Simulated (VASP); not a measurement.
VASP runs on CsPbCl$_{3}$ (space group Pm-3m) share one base input (PBE GGA, plane waves, VASP's PBE PAW potentials (set 64)) and change the settings named in each case.

INCAR:
```
SYSTEM = CsPbCl3
PREC = Accurate; ENCUT = 300; LREAL = F
LASPH = T
EDIFF = 1E-6; NELM = 100; ALGO = Normal
LMAXMIX = 4
ISMEAR = 0; SIGMA = 0.01
GGA = PE
ISIF = 2
LWAVE = F; LCHARG = F
```

### POSCAR
```
CsPbCl3
1.0
  5.6423530000   0.0000000000   0.0000000000
  0.0000000000   5.6423530000   0.0000000000
  0.0000000000   0.0000000000   5.6423530000
Cs Pb Cl
1 1 3
Direct
  0.0000000000   0.0000000000   0.0000000000
  0.5000000000   0.5000000000   0.5000000000
  0.0000000000   0.5000000000   0.5000000000
  0.5000000000   0.0000000000   0.5000000000
  0.5000000000   0.5000000000   0.0000000000
```

KPOINTS:
```
Automatic mesh
0
Gamma
6 6 6
0 0 0
```

POTCAR, in this order: Cs_sv Pb_d Cl (PBE.64 set). Program: vasp_std.

```
change                                                                                                                                                  E(σ→0) (eV/atom)  pressure (GPa)  −TS (eV)
------------------------------------------------------------------------------------------------------------------------------------------------------  ----------------  --------------  --------
base run                                                                                                                                                         -3.5055            0.87    0.0000
EDIFF = 1E-09, ENCUT = 420, KPOINTS 9×9×9 Γ-centred mesh                                                                                                         -3.5068            1.14    0.0000
ENCUT = 150, KPOINTS 2×2×2 Γ-centred mesh                                                                                                                        -2.3932          -69.98    0.0000
EDIFF = 1E-04, ENCUT = 150, ISMEAR = -1, SIGMA = 0.5, KPOINTS 4×4×4 Γ-centred mesh                                                                               -2.3927          -72.63   -0.2723
EDIFF = 1E-03, ENCUT = 180, ISMEAR = -1, SIGMA = 0.272, KPOINTS 3×3×3 Γ-centred mesh                                                                             -3.4392          -20.16   -0.0026
ENCUT = 210, KPOINTS 4×4×4 Γ-centred mesh                                                                                                                        -3.4967           -5.15    0.0000
AEXX = 0.2, AGGAC = 0.81, AGGAX = 0.72, ALDAC = 0.19, GGA = B3, HFRCUT = -1, ISYM = 3, LHFCALC = .TRUE., PRECFOCK = Fast, KPOINTS 4×4×4 Γ-centred mesh           -4.0808             ___    0.0000
AEXX = 0.25, HFSCREEN = 0.2, ISYM = 3, LHFCALC = .TRUE., PRECFOCK = Fast, KPOINTS 4×4×4 Γ-centred mesh                                                           -4.1816             ___    0.0000
```

**Question.** Some entries are withheld; supply them.

**Answer.** 
- AEXX = 0.25, HFSCREEN = 0.2, ISYM = 3, LHFCALC = .TRUE., PRECFOCK = Fast, KPOINTS 4×4×4 Γ-centred mesh, pressure (GPa): 0.53
- AEXX = 0.2, AGGAC = 0.81, AGGAX = 0.72, ALDAC = 0.19, GGA = B3, HFRCUT = -1, ISYM = 3, LHFCALC = .TRUE., PRECFOCK = Fast, KPOINTS 4×4×4 Γ-centred mesh, pressure (GPa): 1.73

Energies of different potentials or functionals have different zeros.  Unless said otherwise, spin-orbit coupling is left out, though it shifts the bands of the heavy elements here. At 300 eV the pressure can carry a Pulay error.

Left out are runs that ran out of time, are held back, or changed the cell or the kind of run, fixed moments of cells without a moment, rows past the twelfth, gaps on odd meshes, pressures of charged cells and columns that move by less than the noise.

The structure comes from a computed database's CsPbCl3 entry; how it stands against other phases isn't given here. The cell was not relaxed at this level, its lattice was scaled by up to 2.5 %.
